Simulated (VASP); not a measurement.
All values below come from PBEsol GGA, VASP's PBE PAW potentials (set 64) (plane waves; VASP 6.6.1).

VASP ran on this input.

INCAR:
```
! general
SYSTEM   =  MgWF6
PREC     =  Accurate
ENCUT    =  400
LREAL    =  F   ! projection in real space or not
LASPH    =  T

! electronic loop
EDIFF    =  1E-6
NELM     =  100
ALGO     =  Normal   ! blocked Davidson
LMAXMIX  =  6

! smearing
ISMEAR   =  -1   ! Fermi-Dirac
SIGMA    =  0.01

! functional
GGA      =  PS   ! PBEsol

! spin
ISPIN    =  2

! ions
ISIF     =  2   ! forces and stress, cell fixed

! output
LWAVE    =  F
LCHARG   =  F
LORBIT   =  11
```

File KPOINTS:
```
Automatic mesh
0
Gamma
3 3 3
0 0 0
```

File POSCAR:
```
MgWF6
1
    2.5696700000     1.4836000000     4.6580030000
   -2.5696700000     1.4836000000     4.6580030000
    0.0000000000    -2.9671990000     4.6580030000
Mg W F
1 1 6
Direct
  0.5000000000   0.5000000000   0.5000000000
  0.0000000000   0.0000000000   0.0000000000
  0.2453900000   0.6349070000   0.8653800000
  0.7546100000   0.3650930000   0.1346200000
  0.8653800000   0.2453900000   0.6349070000
  0.1346200000   0.7546100000   0.3650930000
  0.6349070000   0.8653800000   0.2453900000
  0.3650930000   0.1346200000   0.7546100000
```

POTCAR, in this order: Mg W_sv F (PBE.64 set). Program: vasp_std. The INCAR's line for the spin-polarised start is left out here.

The resulting files:

**OSZICAR**
```
       N       E                     dE             d eps       ncg     rms          rms(c)
DAV:   1     0.491012866137E+03    0.49101E+03   -0.28724E+04   848   0.136E+03
DAV:   2    -0.238754406445E+02   -0.51489E+03   -0.50770E+03   982   0.406E+02
DAV:   3    -0.535733541685E+02   -0.29698E+02   -0.29467E+02   989   0.106E+02
DAV:   4    -0.539516943575E+02   -0.37834E+00   -0.36774E+00  1000   0.124E+01
DAV:   5    -0.539564470650E+02   -0.47527E-02   -0.47312E-02   958   0.132E+00    0.327E+01
DAV:   6    -0.493881373047E+02    0.45683E+01   -0.21185E+01   977   0.323E+01    0.142E+01
DAV:   7    -0.493223603526E+02    0.65777E-01   -0.92610E-01   952   0.618E+00    0.907E+00
DAV:   8    -0.493238820125E+02   -0.15217E-02   -0.29959E-01   972   0.330E+00    0.327E+00
DAV:   9    -0.493698789391E+02   -0.45997E-01   -0.25524E-01   895   0.128E+00    0.358E+00
DAV:  10    -0.493469182670E+02    0.22961E-01   -0.15735E-01   886   0.118E+00    0.257E+00
DAV:  11    -0.493225655495E+02    0.24353E-01   -0.15603E-01   910   0.142E+00    0.162E+00
DAV:  12    -0.492772633679E+02    0.45302E-01   -0.11414E-01   876   0.183E+00    0.336E+00
DAV:  13    -0.492789869345E+02   -0.17236E-02   -0.63100E-03   873   0.563E-01    0.289E+00
DAV:  14    -0.493287461584E+02   -0.49759E-01   -0.22321E-01   861   0.292E+00    0.255E-01
DAV:  15    -0.493306597057E+02   -0.19135E-02   -0.90213E-03   964   0.571E-01    0.152E-01
DAV:  16    -0.493310250944E+02   -0.36539E-03   -0.11498E-03   926   0.185E-01    0.632E-02
DAV:  17    -0.493311339938E+02   -0.10890E-03   -0.12595E-04   905   0.620E-02    0.636E-02
DAV:  18    -0.493311701148E+02   -0.36121E-04   -0.14057E-04   905   0.717E-02    0.152E-02
DAV:  19    -0.493311740090E+02   -0.38942E-05   -0.81279E-06  1050   0.162E-02    0.979E-03
DAV:  20    -0.493311751469E+02   -0.11378E-05   -0.38279E-06   775   0.111E-02    0.417E-03
DAV:  21    -0.493311752580E+02   -0.11116E-06   -0.34129E-07   580   0.395E-03
   1 F= -.49331175E+02 E0= -.49329497E+02  d E =-.335712E-02  mag=     2.0000
```

File OUTCAR:
```
------------------------ aborting loop because EDIFF is reached ----------------------------------------
  FORCE on cell =-STRESS in cart. coord.  units (eV):
  Direction    XX          YY          ZZ          XY          YZ          ZX
  --------------------------------------------------------------------------------------
  Total       -6.9618929     -6.9618929     -6.7312394      0.0000085     -0.0000005     -0.0000000
  in kB     -104.6870173   -104.6870174   -101.2186454      0.0001282     -0.0000072     -0.0000000
  external PRESSURE =    -103.5308934 kB  Pullay stress =       0.0000000 kB
  volume of cell :      106.55
      direct lattice vectors                 reciprocal lattice vectors
     2.569670000  1.483600000  4.658003000     0.194577514  0.112339380  0.071561417
    -2.569670000  1.483600000  4.658003000    -0.194577514  0.112339380  0.071561417
     0.000000000 -2.967199000  4.658003000     0.000000000 -0.224678760  0.071561441
 POSITION                                       TOTAL-FORCE (eV/Angst)
 -----------------------------------------------------------------------------------
      0.00000      0.00000      6.98700        -0.000000      0.000000      0.000000
      0.00000      0.00000      0.00000        -0.000000     -0.000000      0.000000
     -1.00093     -1.26175      8.13137        -0.138069     -0.008379      0.082860
      1.00093      1.26175      5.84264         0.138069      0.008379     -0.082860
      1.59317     -0.23596      8.13137         0.076291     -0.115382      0.082860
     -1.59317      0.23596      5.84264        -0.076291      0.115382     -0.082860
     -0.59224      1.49770      8.13137         0.061778      0.123761      0.082860
      0.59224     -1.49770      5.84264        -0.061778     -0.123761     -0.082860
 -----------------------------------------------------------------------------------
    total drift:                               -0.000000     -0.000000      0.000000
  FREE ENERGIE OF THE ION-ELECTRON SYSTEM (eV)
  ---------------------------------------------------
  free  energy   TOTEN  =       -49.3311752580 eV

  energy  without entropy=      -49.3278181424  energy(sigma->0) =      -49.32949670

 total charge

# of ion       s       p       d       tot
------------------------------------------
    1        0.121   0.156   0.078   0.354
    2        2.272   6.324   3.124  11.720
    3        1.768   4.395   0.000   6.163
    4        1.768   4.395   0.000   6.163
    5        1.768   4.395   0.000   6.163
    6        1.768   4.395   0.000   6.163
    7        1.768   4.395   0.000   6.163
    8        1.768   4.395   0.000   6.163
--------------------------------------------------
tot         13.003  32.848   3.202  49.053

 magnetization (x)

# of ion       s       p       d       tot
------------------------------------------
    1        0.002   0.001   0.001   0.004
    2        0.016   0.012   1.572   1.600
    3        0.000   0.029   0.000   0.029
    4        0.000   0.029   0.000   0.029
    5        0.000   0.029   0.000   0.029
    6        0.000   0.029   0.000   0.029
    7        0.000   0.029   0.000   0.029
    8        0.000   0.029   0.000   0.029
--------------------------------------------------
tot          0.018   0.184   1.573   1.776
```
(Selected blocks of OUTCAR.)

At this cut-off the stress carries a Pulay error, which pulls relaxed volumes low. The run has a spin-polarised start. Other spin orders were not tried in this run.

The structure comes from a computed database's MgWF6 entry; how it stands against other phases isn't given here. The cell was not relaxed at this level. The k-mesh is coarse (spacing up to 0.49 per Å, 2π included), so the numbers may not be converged in it.
